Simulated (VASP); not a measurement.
Given:

```
Bi
1.0
    4.07297    -2.34186     0.00000
    4.07297     2.34186     0.00000
    2.85826     0.00000     3.81417
Bi
2
Cartesian
  2.57498   0.00000   0.89252
  8.47598   0.00000   2.92166
```

Method: PBE GGA, VASP's PBE PAW potentials (set 64) (plane waves; VASP). Numerical set-up: EDIFF = 1E-2, 400 eV cut-off, 9×9×9 Γ-centred mesh, first-order Methfessel-Paxton smearing of 0.10 eV, potentials Bi_d.

Estimate the energy per atom (σ→0), pressure, largest force.

```json
{
  "energy per atom (σ→0)": "-3.873 eV/atom",
  "pressure": "1.80 GPa",
  "largest_force": "0.334 eV/Å"
}
```

The absolute energy has meaning only against runs of the same code, potentials and settings.

The compound is Bi in the a7 structure. The cell was not relaxed at this level. The run is one of a series of settings (EDIFF = 1E-2 against the base run), some of them coarse on purpose.
